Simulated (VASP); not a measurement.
Consider the following.

```
CELL_PARAMETERS angstrom
      3.82789    -2.21132     0.00000
      3.82789     2.21132     0.00000
     -0.00721     0.00000     9.90160
ATOMIC_POSITIONS crystal
  Hg 0.27822 0.72178 0.00000
  Hg 0.00010 0.27880 0.66667
  Hg 0.72120 0.99990 0.33333
  Se 0.50604 0.49396 0.50000
  Se 0.99979 0.50637 0.16665
  Se 0.49363 0.00021 0.83335
```

Level of theory: LDA (Ceperley-Alder, Perdew-Zunger), VASP's LDA PAW potentials (set 64) (plane waves; VASP 6.6.1). Numerical set-up: 300 eV cut-off, 4×4×2 Γ-centred mesh, Fermi-Dirac smearing of 0.050 eV, potentials Hg Se.

Task: Predict the energy per atom (σ→0), pressure.

Result: 
```yaml
energy per atom (σ→0): -2.681 eV/atom
pressure: -3.24 GPa
```

Total energies compare only between runs with the same potentials, cut-off and functional.

The structure comes from a computed database's HgSe entry; how it stands against other phases isn't given here. The cell was not relaxed at this level.
